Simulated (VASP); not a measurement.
Method: revPBE GGA, VASP's PBE PAW potentials (set 64) (plane waves; VASP).

A VASP calculation is set up with these files.

**POSCAR**
```
PbS
6.1761270
  0.0000000000   0.5000000163   0.5000000163
  0.5000000163   0.0000000000   0.5000000163
  0.5000000163   0.5000000163   0.0000000000
Pb S
1 1
Cart
  0.0000000000   0.0000000000   0.0000000000
  0.5000000163   0.5000000163   0.5000000163
```

KPOINTS:
```
Automatic mesh
0
Gamma
8 8 8
0 0 0
```

### INCAR
```
ALGO  =  Normal
EDIFF  =  1E-7
ENCUT  =  520
GGA  =  RE
ISIF  =  2
ISMEAR  =  0
LASPH  =  .True.
LCHARG  =  .False.
LMAXMIX  =  4
LREAL  =  .False.
LWAVE  =  .False.
NELM  =  100
PREC  =  Accurate
SIGMA  =  0.05
SYSTEM  =  PbS
```

POTCAR, in this order: Pb_d S (PBE.64 set). Program: vasp_std.

What VASP printed:

### OUTCAR
```
 ion  position               nearest neighbor table
   1  0.000  0.000  0.000-   2 3.09   2 3.09   2 3.09   2 3.09   2 3.09   2 3.09
   2  0.500  0.500  0.500-   1 3.09   1 3.09   1 3.09   1 3.09   1 3.09   1 3.09
  LATTYP: Found a face centered cubic cell.
 ALAT       =     6.1761272012
 Subroutine PRICEL returns:
 Original cell was already a primitive cell.
 Subroutine GETGRP returns: Found 48 space group operations
The static configuration has the point symmetry O_h .
The dynamic configuration has the point symmetry O_h .
 Subroutine INISYM returns: Found 48 space group operations
 Subroutine IBZKPT returns following result:
 Found     29 irreducible k-points:

 Following reciprocal coordinates:
            Coordinates               Weight
  0.000000  0.000000  0.000000      1.000000
  0.125000  0.000000  0.000000      8.000000
  0.250000  0.000000  0.000000      8.000000
  0.375000  0.000000  0.000000      8.000000
  0.500000  0.000000  0.000000      4.000000
  0.125000  0.125000  0.000000      6.000000
  0.250000  0.125000  0.000000     24.000000
  0.375000  0.125000  0.000000     24.000000
  0.500000  0.125000  0.000000     24.000000
 -0.375000  0.125000  0.000000     24.000000
 -0.250000  0.125000  0.000000     24.000000
 -0.125000  0.125000  0.000000     12.000000
  0.250000  0.250000  0.000000      6.000000
  0.375000  0.250000  0.000000     24.000000
  0.500000  0.250000  0.000000     24.000000
 -0.375000  0.250000  0.000000     24.000000
 -0.250000  0.250000  0.000000     12.000000
  0.375000  0.375000  0.000000      6.000000
  0.500000  0.375000  0.000000     24.000000
 -0.375000  0.375000  0.000000     12.000000
  0.500000  0.500000  0.000000      3.000000
  0.375000  0.250000  0.125000     24.000000
  0.500000  0.250000  0.125000     48.000000
 -0.375000  0.250000  0.125000     24.000000
  0.500000  0.375000  0.125000     24.000000
 -0.375000  0.375000  0.125000     48.000000
 -0.250000  0.375000  0.125000     24.000000
 -0.375000  0.500000  0.125000     12.000000
 -0.250000  0.500000  0.250000      6.000000
   k-points           NKPTS =     29   k-points in BZ     NKDIM =     29   number of bands    NBANDS=     14
   number of dos      NEDOS =    301   number of ions     NIONS =      2
   total plane-waves  NPLWV =  32768
   dimension x,y,z NGX =    32 NGY =   32 NGZ =   32
   dimension x,y,z NGXF=    64 NGYF=   64 NGZF=   64
   ions per type =               1   1
   PREC   = accura    normal or accurate (medium, high low for compatibility)
   ISTART =      0    job   : 0-new  1-cont  2-samecut
   ICHARG =      2    charge: 1-file 2-atom 10-const
   ISPIN  =      1    spin polarized calculation?
   LNONCOLLINEAR =      F non collinear calculations
   LSORBIT =      F    spin-orbit coupling
   INIWAV =      1    electr: 0-lowe 1-rand  2-diag
   ENCUT  =  520.0 eV  38.22 Ry    6.18 a.u.   8.12  8.12  8.12*2*pi/ulx,y,z
   NELM   =    100;   NELMIN=  2; NELMDL= -5     # of ELM steps
   EDIFF  = 0.1E-06   stopping-criterion for ELM
   LREAL  =      F    real-space projection
   NLSPLINE    = F    spline interpolate recip. space projectors
   LMAXMIX     =    4 max onsite mixed and CHGCAR
   VOSKOWN=      0    Vosko Wilk Nusair interpolation
   EDIFFG = 0.1E-05   stopping-criterion for IOM
   NSW    =      0    number of steps for IOM
   NBLOCK =      1;   KBLOCK =      1    inner block; outer block
   IBRION =     -1    ionic relax: 0-MD 1-quasi-New 2-CG
   NFREE  =      0    steps in history (QN), initial steepest desc. (CG)
   ISIF   =      2    stress and relaxation
   ISYM   =      2    0-nonsym 1-usesym 2-fastsym
   TEIN   =    0.0    initial temperature
   TEBEG  =    0.0;   TEEND  =   0.0 temperature during run
   SMASS  =  -3.00    Nose mass-parameter (am)
...
```

File OSZICAR:
```
       N       E                     dE             d eps       ncg     rms          rms(c)
DAV:   1     0.162363327659E+03    0.16236E+03   -0.96928E+03   812   0.144E+03
DAV:   2     0.575048929847E+01   -0.15661E+03   -0.15216E+03   860   0.353E+02
DAV:   3    -0.838186350293E+01   -0.14132E+02   -0.14008E+02  1076   0.111E+02
DAV:   4    -0.875204102518E+01   -0.37018E+00   -0.36986E+00   892   0.217E+01
DAV:   5    -0.876701515191E+01   -0.14974E-01   -0.14974E-01  1138   0.424E+00    0.436E+00
DAV:   6    -0.814431622034E+01    0.62270E+00   -0.20117E+00  1182   0.963E+00    0.319E+00
DAV:   7    -0.815082535023E+01   -0.65091E-02   -0.17053E-01   842   0.229E+00    0.194E+00
DAV:   8    -0.815927968422E+01   -0.84543E-02   -0.25233E-02   896   0.189E+00    0.478E-01
DAV:   9    -0.815855331710E+01    0.72637E-03   -0.42963E-03  1144   0.607E-01    0.153E-01
DAV:  10    -0.815917442309E+01   -0.62111E-03   -0.10220E-03   872   0.196E-01    0.116E-01
DAV:  11    -0.815919412404E+01   -0.19701E-04   -0.11574E-04   944   0.124E-01    0.124E-02
DAV:  12    -0.815920066052E+01   -0.65365E-05   -0.15924E-05   920   0.341E-02    0.991E-03
DAV:  13    -0.815920061695E+01    0.43577E-07   -0.79180E-07  1052   0.922E-03
   1 F= -.81592006E+01 E0= -.81592006E+01  d E =-.689593E-11
```

File OUTCAR:
```
------------------------ aborting loop because EDIFF is reached ----------------------------------------
  FORCE on cell =-STRESS in cart. coord.  units (eV):
  Direction    XX          YY          ZZ          XY          YZ          ZX
  --------------------------------------------------------------------------------------
  Total       -0.9143193     -0.9143193     -0.9143193      0.0000000      0.0000000     -0.0000000
  in kB      -24.8725177    -24.8725177    -24.8725177      0.0000000      0.0000000     -0.0000000
  external PRESSURE =     -24.8725177 kB  Pullay stress =       0.0000000 kB
  volume of cell :       58.90
      direct lattice vectors                 reciprocal lattice vectors
     0.000000000  3.088063601  3.088063601    -0.161913764  0.161913764  0.161913764
     3.088063601  0.000000000  3.088063601     0.161913764 -0.161913764  0.161913764
     3.088063601  3.088063601  0.000000000     0.161913764  0.161913764 -0.161913764
  FREE ENERGIE OF THE ION-ELECTRON SYSTEM (eV)
  ---------------------------------------------------
  free  energy   TOTEN  =        -8.1592006169 eV

  energy  without entropy=       -8.1592006169  energy(sigma->0) =       -8.15920062
```
(Selected blocks of OUTCAR.)

The compound is PbS in the rock salt structure. This cell is one point of a volume scan, at 1.06 of the reference volume.
